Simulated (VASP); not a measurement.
# Ta2Fe (I4/mmm) in VASP: single point with PBE

Aim: the single point of Ta2Fe with PBE.

All numbers are computed with VASP 6.6.1; they aren't measurements. Logs are shortened: lines on timing, memory, paths and dates and some standing lists are left out, and cuts for length are marked.

### Step 1. The cell of the first run

The structure is tetragonal, space group I4/mmm (No. 139). Conventional cell: a = 3.106 Å, b = 3.106 Å, c = 9.830 Å, α = 90.00°, β = 90.00°, γ = 90.00°. Fe (site symmetry 4/mmm) has 10 Ta at 2.67 to 3.39 Å and 4 Fe at 3.11 Å within 3.5 Å. Ta (site symmetry 4mm) has 5 Fe at 2.67 to 3.39 Å and 9 Ta at 2.88 to 3.11 Å within 3.5 Å.

### Step 2. Single point, PBE, collinear spin

File INCAR:

```
PREC     = Accurate       # precision mode
ENCUT    = 520            # plane-wave cutoff, eV
EDIFF    = 1E-7           # SCF threshold, eV
ISMEAR   = 0              # smearing method
SIGMA    = 0.1            # smearing width, eV
LREAL    = False          # projectors in reciprocal space
LASPH    = True           # aspherical terms in the spheres
NELM     = 150            # most SCF steps
ALGO     = Normal         # electronic algorithm
ISIF     = 2              # what is computed and relaxed
LWAVE    = False          # write WAVECAR
LCHARG   = False          # write CHGCAR
ISPIN    = 2              # spin polarisation
MAGMOM   = 1.35 -0.15 -0.15 # initial moments
LORBIT   = 11             # projections on sites
LMAXMIX  = 4              # l up to which the mixer works
GGA      = PE             # functional
NBANDS   = 26             # bands
```

File KPOINTS:

```
Automatic mesh
0
Gamma
  10 10 10
```

File POSCAR:

```
Ta2Fe
1.0
    3.1061950002      0.0000000000      0.0000016297
    0.0000000000      3.1061950002      0.0000016297
    1.5530949215      1.5530949215      4.9148305671
Fe Ta
1 2
Direct
    0.0000000000      0.0000000000      0.0000000000
    0.6553251479      0.6553251479      0.6893497043
    0.3446748521      0.3446748521      0.3106502957
```

Potentials or basis: VASP PAW PBE potentials, release 64 (Fe, Ta_pv).

Run with:

```console
cat potpaw_PBE.64/Fe/POTCAR potpaw_PBE.64/Ta_pv/POTCAR > POTCAR
mpirun -np 1 vasp_std > vasp.out
```

OUTCAR:

```text
PREC = Accurate
   ENCUT = 520
   EDIFF = 1E-7
   ISMEAR = 0
   LREAL = False
   LASPH = True
   NELM = 150
   ISIF = 2
   ISPIN = 2
   LORBIT = 11
   GGA = PE

 ion  position               nearest neighbor table
   1  0.000  0.000  0.000-   2 2.67   3 2.67   2 2.67   2 2.67   3 2.67   3 2.67   2 2.67   3 2.67

   2  0.655  0.655  0.689-   1 2.67   1 2.67   1 2.67   1 2.67   3 2.88   3 2.88   3 2.88   3 2.88
                             3 3.05
   3  0.345  0.345  0.311-   1 2.67   1 2.67   1 2.67   1 2.67   2 2.88   2 2.88   2 2.88   2 2.88
                             2 3.05

  LATTYP: Found a body centered tetragonal cell.
 ALAT       =     3.1061950002
 C/A-ratio  =     3.1645334160

  Lattice vectors:

 A1 = (   1.5531000787,  -1.5530949215,  -4.9148289374)
 A2 = (  -1.5530949215,   1.5531000787,  -4.9148289374)
 A3 = (   1.5530949215,   1.5530949215,   4.9148305671)

Analysis of symmetry for initial positions (statically):
=====================================================================
 Subroutine PRICEL returns:
 Original cell was already a primitive cell.

 Routine SETGRP: Setting up the symmetry group for a
 body centered tetragonal supercell.

 Subroutine GETGRP returns: Found 16 space group operations
 (whereof 16 operations were pure point group operations)
 out of a pool of 16 trial point group operations.

The static configuration has the point symmetry D_4h.

Analysis of symmetry for dynamics (positions and initial velocities):
=====================================================================
 Subroutine PRICEL returns:
 Original cell was already a primitive cell.

 Routine SETGRP: Setting up the symmetry group for a
 body centered tetragonal supercell.

 Subroutine GETGRP returns: Found 16 space group operations
 (whereof 16 operations were pure point group operations)
 out of a pool of 16 trial point group operations.

The dynamic configuration has the point symmetry D_4h.

Analysis of structural, dynamic, and magnetic symmetry:
=====================================================================
 Subroutine PRICEL returns:
 Original cell was already a primitive cell.

 Routine SETGRP: Setting up the symmetry group for a
 body centered tetragonal supercell.

 Subroutine GETGRP returns: Found 16 space group operations
 (whereof 16 operations were pure point group operations)
 out of a pool of 16 trial point group operations.

The overall configuration has the point symmetry D_4h.

 Subroutine INISYM returns: Found 16 space group operations
[... 124 lines left out ...]
   GGA     = PE    functional components
   LHFCALC =     F    Hartree Fock is set to
   AEXX    =    0.0000 exact exchange contribution
   IVDW    =     0    specifies the selected vdW correction
   LEPSILON=     F    determine dielectric tensor
   LRPA    =     F    only Hartree local field effects (RPA)
 spin polarized calculation
 Gauss-broadening in eV      SIGMA  =   0.10
  energy-cutoff  :      520.00
  volume of cell :       47.42
 maximum number of plane-waves:      1302
   NGX = 11   NGY = 11   NGZ = 19

 number of electron      30.0000007 magnetization      -0.0000164

 number of electron      30.0000007 magnetization       0.0000299

 Free energy of the ion-electron system (eV)
  ---------------------------------------------------
  ext. energy  EPLUGINS =         0.00000000
  ---------------------------------------------------
  free energy    TOTEN  =       -32.11301738 eV

  energy without entropy =      -32.09656218  energy(sigma->0) =      -32.10478978

 E-fermi :   6.2105     XC(G=0): -12.7519

 val. band max:        6.2075144226   @ k =   0.4000   0.4000   0.1000
 cond. band min:       6.2124332443   @ k =   0.0000   0.0000   0.4000
 fundamental gap:      0.0049188216
 Fermi energy:         6.2104665304

 spin component 1

 k-point     1 :       0.0000    0.0000    0.0000
  band No.  band energies     occupation
      1     -28.7187      1.00000
      2     -28.2571      1.00000
      3     -28.2571      1.00000
      4     -27.9711      1.00000
      5     -27.9594      1.00000
      6     -27.9594      1.00000
[... 685 lines left out ...]
     25      15.8011      0.00000
     26      16.8164      0.00000

 [... further k-points ...]

 spin component 2

 k-point     1 :       0.0000    0.0000    0.0000
  band No.  band energies     occupation
      1     -28.7187      1.00000
      2     -28.2571      1.00000
      3     -28.2571      1.00000
      4     -27.9711      1.00000
      5     -27.9594      1.00000
      6     -27.9594      1.00000
[... 685 lines left out ...]
     25      15.8011      0.00000
     26      16.8164      0.00000

 [... further k-points ...]

------------------------ aborting loop because EDIFF is reached ----------------------------------------

  FORCE on cell =-STRESS in cart. coord.  units (eV):
  Direction    XX          YY          ZZ          XY          YZ          ZX
  --------------------------------------------------------------------------------------
  -------------------------------------------------------------------------------------
  Total       -0.4550759     -0.4550759     -0.9468025     -0.0000000      0.0000003      0.0000003
  in kB      -15.3754767    -15.3754767    -31.9892546     -0.0000000      0.0000087      0.0000087
  external PRESSURE =     -20.9134027 kB  Pullay stress =       0.0000000 kB

 VOLUME and BASIS-vectors are now :
 -----------------------------------------------------------------------------
  energy-cutoff  :      520.00
  volume of cell :       47.42
      direct lattice vectors                 reciprocal lattice vectors
     3.106195000  0.000000000  0.000001630     0.321937343  0.000000053 -0.101732772
     0.000000000  3.106195000  0.000001630     0.000000053  0.321937343 -0.101732772
     1.553094922  1.553094922  4.914830567    -0.000000107 -0.000000107  0.203465881

 POSITION                                       TOTAL-FORCE (eV/Angst)
 -----------------------------------------------------------------------------------
      0.00000      0.00000      0.00000        -0.000000     -0.000000      0.000000
      3.10619      3.10619      3.38804        -0.000000     -0.000000      0.065194
      1.55310      1.55310      1.52679         0.000000      0.000000     -0.065194
 -----------------------------------------------------------------------------------
    total drift:                               -0.000000     -0.000000     -0.000000

  FREE ENERGIE OF THE ION-ELECTRON SYSTEM (eV)
  ---------------------------------------------------
  free  energy   TOTEN  =       -32.1130173757 eV

  energy  without entropy=      -32.0965621839  energy(sigma->0) =      -32.10478978

 total charge

# of ion       s       p       d       tot
------------------------------------------
    1        0.494   0.485   6.366   7.345
    2        0.381   6.202   2.280   8.863
    3        0.381   6.202   2.280   8.863
--------------------------------------------------
tot          1.257  12.888  10.926  25.071

 magnetization (x)

# of ion       s       p       d       tot
------------------------------------------
    1        0.000  -0.000   0.000   0.000
    2       -0.000  -0.000  -0.000  -0.000
    3       -0.000  -0.000  -0.000  -0.000
--------------------------------------------------
tot          0.000  -0.000   0.000   0.000
```

Run time: 3.1 min. Hardware: 1 thread of Intel Xeon Platinum 8488C (Sapphire Rapids), shared host; peak memory 0.32 GiB.

What came out:

- Free energy: -32.1130 eV
- Pressure: -2.1 GPa
- Largest force: 0.065 eV/Å
- Band gap on the k mesh: zero (filled and empty bands overlap)
- Net moment: 0.00 μB per cell
- Valence electrons inside the program's atomic spheres: Fe 7.34; Ta 8.86

Forces on the atoms (eV/Å):
```
Fe   0.000  0.000  0.000
Ta   0.000  0.000  0.065
Ta   0.000  0.000 -0.065
```

Caveat: the moments typed at the start vanished in this run; spin-orbit coupling is left out, which moves the levels of the heavy elements.
